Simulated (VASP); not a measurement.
# CaNi3O4 (Pm-3n) in VASP: single point with r2SCAN

Aim: the single point of CaNi3O4 with r2SCAN.

All numbers are computed with VASP 6.6.1; they aren't measurements. Logs are shortened: lines on timing, memory, paths and dates and some standing lists are left out, and cuts for length are marked.

## 1. Starting point

The structure is cubic, space group Pm-3n (No. 223). Conventional cell: a = 5.505 Å, b = 5.505 Å, c = 5.505 Å, α = 90.00°, β = 90.00°, γ = 90.00°. Ca (site symmetry m-3) is surrounded by 8 O at 2.38 Å. Around Ni (site symmetry -4m2) lie 4 O at 1.95 Å. Around O (site symmetry 32) lie 3 Ni at 1.95 Å.

The cell was built by a generator and needn't be a form met in nature.

## 2. Single point, r2SCAN

File POSCAR:

```
CaNi3O4
1.0
    5.5050659000      0.0000000000      0.0000000000
    0.0000000000      5.5050659000      0.0000000000
    0.0000000000      0.0000000000      5.5050659000
Ca Ni O
2 6 8
Direct
    0.0000000000      0.0000000000      0.0000000000
    0.5000000000      0.5000000000      0.5000000000
    0.2500000000      0.0000000000      0.5000000000
    0.5000000000      0.7500000000      0.0000000000
    0.7500000000      0.0000000000      0.5000000000
    0.5000000000      0.2500000000      0.0000000000
    0.0000000000      0.5000000000      0.7500000000
    0.0000000000      0.5000000000      0.2500000000
    0.2500000000      0.2500000000      0.2500000000
    0.2500000000      0.7500000000      0.7500000000
    0.7500000000      0.7500000000      0.2500000000
    0.7500000000      0.2500000000      0.7500000000
    0.7500000000      0.7500000000      0.7500000000
    0.7500000000      0.2500000000      0.2500000000
    0.2500000000      0.2500000000      0.7500000000
    0.2500000000      0.7500000000      0.2500000000
```

File INCAR.step1:

```
ALGO = Normal ; EDIFF = 1E-4
ENCUT = 520 ; GGA = PE
ISMEAR = -1 ; LASPH = True
LCHARG = False ; LREAL = Auto
LWAVE = True ; NBANDS = 78
NELM = 100 ; PREC = Accurate
SIGMA = 0.1
```

File INCAR.step2:

```
ALGO = Normal ; EDIFF = 1E-6
ENCUT = 520 ; ISIF = 2
ISMEAR = -1 ; ISTART = 1
LASPH = True ; LCHARG = False
LMIXTAU = True ; LREAL = Auto
LWAVE = False ; METAGGA = R2SCAN
NBANDS = 78 ; NELM = 100
PREC = Accurate ; SIGMA = 0.1
```

File KPOINTS:

```
k-points
0
Gamma
  6 6 6
```

Potentials or basis: VASP PAW PBE potentials, release 64 (Ca_sv, Ni, O).

Launch:

```bash
cat potpaw_PBE.64/Ca_sv/POTCAR potpaw_PBE.64/Ni/POTCAR potpaw_PBE.64/O/POTCAR > POTCAR
cp INCAR.step1 INCAR
mpirun -np 1 vasp_std > vasp.out
cp INCAR.step2 INCAR
mpirun -np 1 vasp_std > vasp.out
```

OUTCAR:

```text
EDIFF = 1E-6
   ENCUT = 520
   ISIF = 2
   ISMEAR = -1
   ISTART = 1
   LASPH = True
   LREAL = Auto
   METAGGA = R2SCAN
   NELM = 100
   PREC = Accurate

 ion  position               nearest neighbor table
   1  0.000  0.000  0.000-   9 2.38  10 2.38  11 2.38  12 2.38  13 2.38  14 2.38  15 2.38  16 2.38
                             5 3.08   6 3.08   7 3.08   8 3.08   3 3.08   4 3.08   3 3.08   5 3.08
   2  0.500  0.500  0.500-   9 2.38  10 2.38  11 2.38  12 2.38  13 2.38  14 2.38  15 2.38  16 2.38
                             5 3.08   6 3.08   7 3.08   8 3.08   3 3.08   4 3.08   4 3.08   6 3.08
   3  0.250  0.000  0.500-   9 1.95  10 1.95  15 1.95  16 1.95   5 2.75   5 2.75   1 3.08   1 3.08
                             2 3.08   2 3.08
   4  0.500  0.750  0.000-  10 1.95  11 1.95  13 1.95  16 1.95   6 2.75   6 2.75   1 3.08   2 3.08
                             2 3.08   1 3.08
   5  0.750  0.000  0.500-  11 1.95  12 1.95  13 1.95  14 1.95   3 2.75   3 2.75   1 3.08   1 3.08
                             2 3.08   2 3.08
   6  0.500  0.250  0.000-   9 1.95  12 1.95  14 1.95  15 1.95   4 2.75   4 2.75   1 3.08   2 3.08
                             2 3.08   1 3.08
   7  0.000  0.500  0.750-  10 1.95  12 1.95  13 1.95  15 1.95   8 2.75   8 2.75   1 3.08   2 3.08
                             1 3.08   2 3.08
   8  0.000  0.500  0.250-   9 1.95  11 1.95  14 1.95  16 1.95   7 2.75   7 2.75   1 3.08   2 3.08
                             1 3.08   2 3.08
   9  0.250  0.250  0.250-   3 1.95   6 1.95   8 1.95   2 2.38   1 2.38
  10  0.250  0.750  0.750-   3 1.95   4 1.95   7 1.95   2 2.38   1 2.38
  11  0.750  0.750  0.250-   4 1.95   5 1.95   8 1.95   2 2.38   1 2.38
  12  0.750  0.250  0.750-   5 1.95   6 1.95   7 1.95   2 2.38   1 2.38
  13  0.750  0.750  0.750-   4 1.95   5 1.95   7 1.95   2 2.38   1 2.38
  14  0.750  0.250  0.250-   5 1.95   6 1.95   8 1.95   2 2.38   1 2.38
  15  0.250  0.250  0.750-   3 1.95   6 1.95   7 1.95   2 2.38   1 2.38
  16  0.250  0.750  0.250-   3 1.95   4 1.95   8 1.95   2 2.38   1 2.38

  LATTYP: Found a simple cubic cell.
 ALAT       =     5.5050659000

  Lattice vectors:

 A1 = (   5.5050659000,   0.0000000000,   0.0000000000)
 A2 = (   0.0000000000,   5.5050659000,   0.0000000000)
 A3 = (   0.0000000000,   0.0000000000,   5.5050659000)

Analysis of symmetry for initial positions (statically):
=====================================================================
 Subroutine PRICEL returns:
 Original cell was already a primitive cell.

 Routine SETGRP: Setting up the symmetry group for a
 simple cubic supercell.

 Subroutine GETGRP returns: Found 48 space group operations
 (whereof 24 operations were pure point group operations)
 out of a pool of 48 trial point group operations.

The static configuration has the point symmetry T_h .
 The point group associated with its full space group is O_h .

Analysis of symmetry for dynamics (positions and initial velocities):
=====================================================================
 Subroutine PRICEL returns:
 Original cell was already a primitive cell.

 Routine SETGRP: Setting up the symmetry group for a
 simple cubic supercell.

 Subroutine GETGRP returns: Found 48 space group operations
 (whereof 24 operations were pure point group operations)
 out of a pool of 48 trial point group operations.

The dynamic configuration has the point symmetry T_h .
 The point group associated with its full space group is O_h .

 Subroutine INISYM returns: Found 48 space group operations
 (whereof 24 operations are pure point group operations),
 and found     1 'primitive' translations

----------------------------------------------------------------------------------------

                                     Primitive cell

  volume of cell :     166.8352

  direct lattice vectors                    reciprocal lattice vectors
     5.505065900  0.000000000  0.000000000     0.181650868  0.000000000  0.000000000
     0.000000000  5.505065900  0.000000000     0.000000000  0.181650868  0.000000000
     0.000000000  0.000000000  5.505065900     0.000000000  0.000000000  0.181650868

  length of vectors
     5.505065900  5.505065900  5.505065900     0.181650868  0.181650868  0.181650868

  position of ions in fractional coordinates (direct lattice)
     0.000000000  0.000000000  0.000000000
     0.500000000  0.500000000  0.500000000
     0.250000000  0.000000000  0.500000000
     0.500000000  0.750000000  0.000000000
     0.750000000  0.000000000  0.500000000
     0.500000000  0.250000000  0.000000000
[... 8 lines left out ...]
     0.250000000  0.250000000  0.750000000
     0.250000000  0.750000000  0.250000000

  ion indices of the primitive-cell ions
   primitive index   ion index
                 1           1
                 2           2
                 3           3
                 4           4
                 5           5
                 6           6
[... 8 lines left out ...]
                15          15
                16          16

----------------------------------------------------------------------------------------

 KPOINTS: k-points

Automatic generation of k-mesh.
 Grid dimensions read from file:
 generate k-points for:    6    6    6

 Generating k-lattice:

  Cartesian coordinates                     Fractional coordinates (reciprocal lattice)
     0.030275145  0.000000000  0.000000000     0.166666667  0.000000000  0.000000000
     0.000000000  0.030275145  0.000000000     0.000000000  0.166666667  0.000000000
     0.000000000  0.000000000  0.030275145     0.000000000  0.000000000  0.166666667

  Length of vectors
     0.030275145  0.030275145  0.030275145

  Shift w.r.t. Gamma in fractional coordinates (k-lattice)
     0.000000000  0.000000000  0.000000000

 Subroutine IBZKPT returns following result:
 ===========================================

 Found     20 irreducible k-points:

 Following reciprocal coordinates:
            Coordinates               Weight
  0.000000  0.000000  0.000000      1.000000
  0.166667  0.000000  0.000000      6.000000
  0.333333  0.000000  0.000000      6.000000
  0.500000  0.000000  0.000000      3.000000
  0.166667  0.166667  0.000000     12.000000
  0.333333  0.166667  0.000000     24.000000
[... 12 lines left out ...]
  0.500000  0.500000  0.333333      6.000000
  0.500000  0.500000  0.500000      1.000000
   k-points           NKPTS =     20   k-points in BZ     NKDIM =     20   number of bands    NBANDS=     78
   number of dos      NEDOS =    301   number of ions     NIONS =     16
   total plane-waves  NPLWV =  74088
   dimension x,y,z NGX =    42 NGY =   42 NGZ =   42
   dimension x,y,z NGXF=    84 NGYF=   84 NGZF=   84
   ions per type =               2   6   8
   NGX,Y,Z   is equivalent  to a cutoff of  12.68, 12.68, 12.68 a.u.
   NGXF,Y,Z  is equivalent  to a cutoff of  25.37, 25.37, 25.37 a.u.
 SYSTEM =  unknown system
   PREC   = accura    normal or accurate (medium, high low for compatibility)
   ISTART =      1    job   : 0-new  1-cont  2-samecut
   ICHARG =      0    charge: 1-file 2-atom 10-const
   ISPIN  =      1    spin polarized calculation?
   LNONCOLLINEAR =      F non collinear calculations
   LSORBIT =      F    spin-orbit coupling
   LASPH  =      T    aspherical Exc in radial PAW
   ENCUT  =  520.0 eV  38.22 Ry    6.18 a.u.  10.24 10.24 10.24*2*pi/ulx,y,z
   NELM   =    100;   NELMIN=  2; NELMDL=  0     # of ELM steps
   EDIFF  = 0.1E-05   stopping-criterion for ELM
   LREAL  =      T    real-space projection
   EDIFFG = 0.1E-04   stopping-criterion for IOM
   NSW    =      0    number of steps for IOM
   IBRION =     -1    ionic relax: 0-MD 1-quasi-New 2-CG
   NFREE  =      0    steps in history (QN), initial steepest desc. (CG)
   ISIF   =      2    stress and relaxation
   ISYM   =      2    0-nonsym 1-usesym 2-fastsym
   POTIM  = 0.5000    time-step for ionic-motion
   TEBEG  =    0.0;   TEEND  =   0.0 temperature during run
   PSTRESS=    0.0 pullay stress
   NELECT =     128.0000    total number of electrons
   NUPDOWN=      -1.0000    fix difference up-down
   EMIN   =  10.00;   EMAX   =-10.00  energy-range for DOS
   EFERMI =   0.00;   METHOD = LEGACY
   ISMEAR =    -1;   SIGMA  =   0.10  broadening in eV -4-tet -1-fermi 0-gaus
   EFERMI_NEDOS =   21; number of points for ismear=-14 and -15
   IALGO  =     38    algorithm
   IMIX   =      4    mixing-type and parameters
     AMIX     =   0.40;   BMIX     =  1.00
     AMIX_MAG =   1.60;   BMIX_MAG =  1.00
  volume/ion in A,a.u.               =      10.43        70.37
  Fermi-wavevector in a.u.,A,eV,Ry     =   1.498703  2.832138 30.560199  2.246111
  Thomas-Fermi vector in A             =   2.610428
   LORBIT       =      0    0 simple, 1 ext, 2 COOP (PROOUT), +10 PAW based schemes
   METAGGA = R2SCAN    functional components
   LHFCALC =     F    Hartree Fock is set to
   AEXX    =    0.0000 exact exchange contribution
   IVDW    =     0    specifies the selected vdW correction
   LEPSILON=     F    determine dielectric tensor
   LRPA    =     F    only Hartree local field effects (RPA)
 non-spin polarized calculation
  energy-cutoff  :      520.00
  volume of cell :      166.84
 maximum number of plane-waves:      4632
 NGX is ok and might be reduce to    42
   NGX = 21   NGY = 21   NGZ = 21

 number of electron     127.9999966 magnetization

 Free energy of the ion-electron system (eV)
  ---------------------------------------------------
  ext. energy  EPLUGINS =         0.00000000
  ---------------------------------------------------
  free energy    TOTEN  =      -159.34510265 eV

  energy without entropy =     -159.18878979  energy(sigma->0) =     -159.26694622

 E-fermi :   5.8143     XC(G=0): -12.5688

 val. band max:        5.7902845272   @ k =   0.3333   0.0000   0.0000
 cond. band min:       5.8293537717   @ k =   0.1667   0.0000   0.0000
 fundamental gap:      0.0390692444
 Fermi energy:         5.8143214352

 k-point     1 :       0.0000    0.0000    0.0000
  band No.  band energies     occupation
      1     -34.4393      2.00000
      2     -34.4327      2.00000
      3     -15.5850      2.00000
      4     -15.5850      2.00000
      5     -15.5850      2.00000
      6     -14.7802      2.00000
[... 68 lines left out ...]
     75      12.5733      0.00000
     76      12.6845      0.00000
[... 1499 lines left out ...]
     75      11.9247      0.00000
     76      11.9247      0.00000
 [bands above 76 left out]

------------------------ aborting loop because EDIFF is reached ----------------------------------------

  FORCE on cell =-STRESS in cart. coord.  units (eV):
  Direction    XX          YY          ZZ          XY          YZ          ZX
  --------------------------------------------------------------------------------------
  -------------------------------------------------------------------------------------
  Total       -9.7157711     -9.7157711     -9.7157711      0.0000000      0.0000000      0.0000000
  in kB      -93.3040063    -93.3040063    -93.3040063      0.0000000      0.0000000      0.0000000
  external PRESSURE =     -93.3040063 kB  Pullay stress =       0.0000000 kB

 VOLUME and BASIS-vectors are now :
 -----------------------------------------------------------------------------
  energy-cutoff  :      520.00
  volume of cell :      166.84
      direct lattice vectors                 reciprocal lattice vectors
     5.505065900  0.000000000  0.000000000     0.181650868  0.000000000  0.000000000
     0.000000000  5.505065900  0.000000000     0.000000000  0.181650868  0.000000000
     0.000000000  0.000000000  5.505065900     0.000000000  0.000000000  0.181650868

 POSITION                                       TOTAL-FORCE (eV/Angst)
 -----------------------------------------------------------------------------------
      0.00000      0.00000      0.00000        -0.000000     -0.000000      0.000000
      2.75253      2.75253      2.75253        -0.000000     -0.000000      0.000000
      1.37627      0.00000      2.75253         0.000000      0.000000      0.000000
      2.75253      4.12880      0.00000        -0.000000     -0.000000     -0.000000
      4.12880      0.00000      2.75253        -0.000000      0.000000     -0.000000
      2.75253      1.37627      0.00000         0.000000     -0.000000      0.000000
[... 8 lines left out ...]
      1.37627      1.37627      4.12880        -0.000000     -0.000000      0.000000
      1.37627      4.12880      1.37627         0.000000     -0.000000      0.000000
 -----------------------------------------------------------------------------------
    total drift:                                0.000000      0.000000     -0.000000

  FREE ENERGIE OF THE ION-ELECTRON SYSTEM (eV)
  ---------------------------------------------------
  free  energy   TOTEN  =      -159.3451026532 eV

  energy  without entropy=     -159.1887897925  energy(sigma->0) =     -159.26694622
```

It took 10 min on 1 thread of Intel Xeon 6975P-C (Granite Rapids), shared host; peak memory 0.38 GiB.

Results:

- Free energy: -159.3451 eV
- Pressure: -9.3 GPa
- Band gap on the k mesh: none (metal or under the smearing width)

Caveat: the PAW data sets were made with another functional, which shifts forces and pressure a little; the run has no spin polarisation; semilocal functionals often make such compounds metallic where correlation or magnetic order opens a gap, which also shifts bond lengths. With open d or f shells a metallic result of r2SCAN can be an artefact of self-interaction; +U or a hybrid may open a gap.
